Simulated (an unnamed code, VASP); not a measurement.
# Cross-check of ZnO between VASP and the unnamed code, part 2 of 2

Aim: how closely do two programs agree when they are given the same cell, functional and k mesh?  The cell comes out of the VASP series on this material, whose earlier steps may have relaxed, scaled or displaced it; both programs get it as it stands.

VASP 6.6.1 and the unnamed code.

So far: The starting structure; VASP: relaxation of cell and atoms, LDA.

## 3. The unnamed code: relaxation of cell and atoms, LDA

Level of this step: the unnamed code beside VASP: Kohn-Sham DFT, plane waves, LDA (unnamed code).

The unnamed code runs on its default PAW (the set named soft_2) files.

The same cell, functional (in two slightly different forms), mesh and smearing now go to the unnamed code, which takes its cutoff from its data sets.

File input.yaml:

```yaml
crystal:
  lattice:
    - [3.1955361836, 0.0, 0.0]
    - [0.0, 5.1652450749, 0.0]
    - [0.0, 0.0, 5.5349785523]
  atoms:
    - { symbol: Zn, position: [0.0, 0.0017569536, 0.9999996765] }
    - { symbol: Zn, position: [0.5, 0.0017569536, 0.4999996765] }
    - { symbol: Zn, position: [0.0, 0.5017569536, 0.3333336565] }
    - { symbol: Zn, position: [0.5, 0.5017569536, 0.8333336565] }
    - { symbol: O, position: [0.0, 0.3802430464, 5.2566e-06] }
    - { symbol: O, position: [0.5, 0.3802430464, 0.5000052566] }
    - { symbol: O, position: [0.0, 0.8802430464, 0.3333280764] }
    - { symbol: O, position: [0.5, 0.8802430464, 0.8333280764] }
hamiltonian:
  xc: lda
  pseudopotentials: { kind: paw }
kpoints:
  mp_grid: { grid: [8, 5, 5] }
scf:
  occupations: { method: gaussian, width: 0.02 }
relax:
  f_tol: 0.01
  max_steps: 60
  cell: { stress_tol: 0.05 }
output:
  forces: true
  stress: true
```

The run is started by

```
dft run input.yaml --threads 4 --pin off --max-ram 9216MiB --backend cpu --events-out ev --progress --plain --runs-dir out
```

Numbers of over 12 decimals in the logs are rounded to 6 here.

Log:

```text
Engine: dft, aarch64-unknown-linux-gnu
Pseudopotentials: kind: paw
Pseudopotential: Zn, paw, valence charge 12, recommended cutoff 420 eV (normal), Zn.paw
Pseudopotential: O, paw, valence charge 6, recommended cutoff 420 eV (normal), O.paw
Functional definition: SPW92
  exchange = slater_x
  correlation = pw_c
Crystal: 8 atoms, lattice volume = 91.359 Å³
Basis set: ecut = 420 eV, 1813 PW (Γ)
Bands: 44, of which v1, the nominal top of the filled ones, is band 36 counted from 1 (35 counted from 0)
Symmetry: 8 space group operations
Space group: Cmc21 (ITA 36), of the structure as read, at distance tolerance 4.5e-5 Å
k-points: 45 of 200 (time reversal used)
Non-local potential: Zn, projectors of the file, l = 0: 2, l = 1: 2, l = 2: 3, l = 3: 1
Non-local potential: O, projectors of the file, l = 0: 2, l = 1: 2, l = 2: 1
PAW form: soft (Blöchl's): semilocal exchange-correlation on the pseudo side does not see the compensation charge
PAW frozen core: Zn, regenerated for the run's functional, and the local potential with it (the file was generated under x = pbe(κ = 0.804, μ = 0.219515), c = pbe(β = 0.066725))
PAW frozen core: O, regenerated for the run's functional, and the local potential with it (the file was generated under x = pbe(κ = 0.804, μ = 0.219515), c = pbe(β = 0.066725))
PAW one-centre angular grid: Zn, 590 points (default); XC on 64 Gauss nodes
PAW one-centre angular grid: O, 110 points (default); XC on 64 Gauss nodes
Initial density: superposition of atomic densities (neutral atoms: chi_scale 0, normalization atom), corrected by the library's trained network
Initial wavefunctions: pseudopotential atomic-orbital guess
Functional: x = slater, c = lda
SCF iter   1: F=—  HF=-15207.947321 eV  |F-HF|=—  |Δ(HF+E_count)|=         —  Δρ=1.85e-2  dr2=2.62e-1  ethr=1.77e-3  ⟨swp⟩=6.3  Hψ=7672  notcnv=0  defer=1
preconditioner: auto → Resta (q_TF=auto, 2.622 Å⁻¹)  ε∞=7.7  [insulator: Δε(μ)=0.614 eV  Ē_g=12.768 eV  σ=0.020 eV  W_gap=1.00  n_scr=34 (ndim 8)  ℏωp=33.0 eV  f_vac=0.030  D(μ)=0.00/eV (n_scr^D=0)  ε∞_Penn≈7.7]
SCF iter   2: F=—  HF=-15207.878497 eV  |F-HF|=—  |Δ(HF+E_count)|=   6.88e-2  Δρ=3.72e-3  dr2=5.21e-3  ethr=3.63e-4  ⟨swp⟩=3.0  Hψ=4196  notcnv=0  defer=126
SCF iter   3: F=—  HF=-15207.877066 eV  |F-HF|=—  |Δ(HF+E_count)|=   1.43e-3  Δρ=2.10e-3  dr2=2.22e-3  ethr=7.24e-6  ⟨swp⟩=1.9  Hψ=2008  notcnv=0  defer=126
SCF iter   4: F=—  HF=-15207.876487 eV  |F-HF|=—  |Δ(HF+E_count)|=   5.79e-4  Δρ=7.23e-4  dr2=2.65e-4  ethr=3.09e-6  ⟨swp⟩=2.1  Hψ=3217  notcnv=0  defer=126
SCF iter   5: F=—  HF=-15207.876332 eV  |F-HF|=—  |Δ(HF+E_count)|=   1.55e-4  Δρ=1.93e-4  dr2=2.54e-5  ethr=3.68e-7  ⟨swp⟩=2.0  Hψ=3294  notcnv=0  defer=126
SCF iter   6: F=—  HF=-15207.876339 eV  |F-HF|=—  |Δ(HF+E_count)|=   6.40e-6  Δρ=2.61e-5  dr2=4.89e-7  ethr=3.53e-8  ⟨swp⟩=3.0  Hψ=3494  notcnv=0  defer=126
SCF iter   7: F=-15207.876339 eV  HF=-15207.876339 eV  |F-HF|=3.77e-8  |Δ(HF+E_count)|=   1.41e-7  Δρ=8.60e-6  dr2=6.68e-8  ethr=1.39e-10  ⟨swp⟩=4.6  Hψ=7291  notcnv=0
SCF 1 converged in 7 iterations: F = -15207.876339 eV  dr2 = 6.68e-8
  greatest PAW one-centre occupation: 0.987 electrons in one spin orbital (limit 2), on the Zn atom at site 1 (counted from 0), in its partial waves of l = 2
relax step   1: F+E_penalty+E_count = -15207.87633868 eV  Δ(F+E_penalty+E_count) = +0.000e0 eV  max|allowed force component| = 1.097e-4 eV/Å  Δτ_max = 0.0000 Å  P = -1.249 GPa  Ω = 91.359 Å³  (7 SCF iters, dr2 threshold 1.00e-7 eV, accepted)
[...]
relax step   2: F+E_penalty+E_count = -15207.88057837 eV  Δ(F+E_penalty+E_count) = -4.240e-3 eV  max|allowed force component| = 1.122e-4 eV/Å  Δτ_max = 0.0001 Å  P = -0.584 GPa  Ω = 90.993 Å³  energy of the carried Pulay correction = +2.145e-3 eV  (5 SCF iters, dr2 threshold 8.00e-7 eV, accepted)
[...]
relax step   3: F+E_penalty+E_count = -15207.88303357 eV  Δ(F+E_penalty+E_count) = -2.455e-3 eV  max|allowed force component| = 1.025e-3 eV/Å  Δτ_max = 0.0000 Å  P = +0.006 GPa  Ω = 90.674 Å³  energy of the carried Pulay correction = +4.022e-3 eV  (5 SCF iters, dr2 threshold 8.00e-7 eV, accepted)
[...]
relax step   4: F+E_penalty+E_count = -15207.87908152 eV  Δ(F+E_penalty+E_count) = +3.952e-3 eV  max|allowed force component| = 1.096e-3 eV/Å  Δτ_max = 0.0000 Å  P = -0.059 GPa  Ω = 90.674 Å³  stress off target by 6.24e-2 GPa  SCF on the basis re-selected at this cell (its energy is not comparable with the rows above)  (7 SCF iters)
[...]
relax step   5: F+E_penalty+E_count = -15207.87925363 eV  Δ(F+E_penalty+E_count) = -1.721e-4 eV  max|allowed force component| = 1.893e-3 eV/Å  Δτ_max = 0.0004 Å  P = -0.007 GPa  Ω = 90.645 Å³  energy of the carried Pulay correction = +1.660e-4 eV  (5 SCF iters, dr2 threshold 9.72e-9 eV, accepted)
[...]
relax step   6: F+E_penalty+E_count = -15207.87911336 eV  Δ(F+E_penalty+E_count) = +1.403e-4 eV  max|allowed force component| = 1.887e-3 eV/Å  Δτ_max = 0.0000 Å  P = -0.009 GPa  Ω = 90.645 Å³  stress off target by 1.85e-2 GPa  SCF on the basis re-selected at this cell (its energy is not comparable with the rows above)  (4 SCF iters)
basis re-selected at this cell: Δ(F+E_penalty+E_count) = +1.403e-4 eV, ΔP = -0.002 GPa vs the last step (what re-selecting the basis moved, of the pressure what is left beyond the Pulay correction that the steps carried, after the strain that the cell walked since its last selection, with what the two solves' SCF thresholds leave and, on support functions, any second-order correction that the steps lacked; it is no m [...]
SCF converged after 4 iterations
Free energy (F): -15207.879113 eV
Harris-Foulkes:  -15207.879113 eV  (|F-HF|=7.28e-12)
Internal energy: -15207.879113 eV  (E = F + TS)
E sigma→0 (E₀):  -15207.879113 eV
Fermi energy:    7.936151 eV
--- Per-component energies (eV) ---
  E_band       = 139.451587
  E_kinetic    = 1224.315711
  E_local      = -7866.342012  (includes V_loc(G=0)·N_el)
  E_nonlocal   = 2688.529686
  E_hartree    = 3221.002001
  E_xc         = -829.366381
  E_vxc        = -583.783292  (∫ρ·V_xc dr)
  E_paw        = -7629.401547  (= ΣΔE_a)
  E_vpaw       = -1765.281386  (= ΣTr[D̂ρ^β])
  E_aug_tail   = 0.008736  (compensation charges beyond the density's cutoff)
  E_ewald      = -6023.241558
  E_core_change = 6.616251  (= ΣΔE_core)
  E_smearing   = -0.000000  (= −TS)
  E_closure    = 0.000000  (closes the sum)
  Σ components = -15207.879113   (vs F -15207.879113, Δ=0.00e0)
--- Forces (eV/Å), atoms counted from 1 ---
  atom   1  Zn    -0.00000000    -0.00190294     0.00006892
  atom   2  Zn    -0.00000000    -0.00190294     0.00006892
  atom   3  Zn     0.00000000    -0.00190294    -0.00006892
  atom   4  Zn     0.00000000    -0.00190294    -0.00006892
  atom   5  O     -0.00000000     0.00187198     0.00006050
  atom   6  O     -0.00000000     0.00187198     0.00006050
  atom   7  O      0.00000000     0.00187198    -0.00006050
  atom   8  O      0.00000000     0.00187198    -0.00006050
  max |Σ_I F_I| component: 1.24e-4 eV/Å
--- Stress (GPa, compression-positive) ---
       -0.018085      -0.000000       0.000000
       -0.000000       0.009525      -0.000000
        0.000000      -0.000000      -0.018510
  P = ⅓ Tr σ = -0.0090 GPa (-0.090 kbar)
--- Relaxed structure (4 steps of the walk, 4 accepted, 2 SCFs on fresh bases) ---
  F+E_penalty+E_count = -15207.87911336 eV   max|allowed force component| = 1.887e-3 eV/Å   (the final SCF, on the basis selected at the relaxed cell)
  cell:  # Å, volume = 90.6454 Å³
    - [3.187109, 0, 9.508003354469866e-19]
    - [0, 5.152489, 0]
    - [1.6468783834235775e-18, 0, 5.519908]
  atoms:
    - { symbol: Zn, position: [0, 0.00181832, 0.999999] }
    - { symbol: Zn, position: [0.500000, 0.00181832, 0.499999] }
    - { symbol: Zn, position: [0, 0.501818, 0.333335] }
    - { symbol: Zn, position: [0.500000, 0.501818, 0.833335] }
    - { symbol: O, position: [0, 0.380182, -1.0051904345345038e-5] }
    - { symbol: O, position: [0.500000, 0.380182, 0.499990] }
    - { symbol: O, position: [0, 0.880182, 0.333343] }
    - { symbol: O, position: [0.500000, 0.880182, 0.833343] }
```

It took 23 s on 4 threads of Arm Neoverse V1, shared host; peak memory 0.45 GiB; 91 s of CPU time.

## 4. Side by side

Known differences besides the PAW data sets themselves: the two LDA forms differ slightly; both relaxations stop at a tolerance, which leaves soft axes loose, and VASP keeps its plane-wave basis; the cutoff is 420 eV in the unnamed code and 520 eV in VASP; the unnamed code makes its cores anew for this functional, VASP keeps those of its LDA data sets; the unnamed code adds a Pulay correction to the stress that steers its cell, VASP none. Total energies have different zeros and are not compared.

Both answers:

```csv
quantity,unnamed code,VASP,difference
volume (Å³),90.65,91.36,-0.78 %
"edge a after relaxation, in the typed setting (Å)",3.187,3.196,-0.26 %
"edge b after relaxation, in the typed setting (Å)",5.152,5.165,-0.25 %
"edge c after relaxation, in the typed setting (Å)",5.520,5.535,-0.27 %
```

The walks stopped with -0.01 GPa left in the unnamed code and -0.02 GPa in VASP; each walk ends within a tolerance, so the volume difference is uncertain by about these residues over the bulk modulus, most in soft cells.

## 5. Results

| Quantity | Value |
| --- | --- |
| difference in volume (relaxation of cell and atoms, LDA) | -0.78 % |

In words: The difference in volume is -0.78 % (relaxation of cell and atoms, LDA), within the 1.2 % picked in this series as the mark of a large difference, as far as the stopping tolerances let one tell. How closely two codes agree says nothing of how well the functional describes the real material.

[Lines on the potential files, build, host, timing and source positions are cut from VASP's logs without a mark.]

[Logs are printed without paths, hosts, clocks, repeated set-up lines and the standing remarks that a program may print on its own settings, such as how far it seeks lower states.]

[Hosts, paths, dates, database ids (printed as entryN), source tags and the programs' standing remarks are cut or masked in the printed files.]
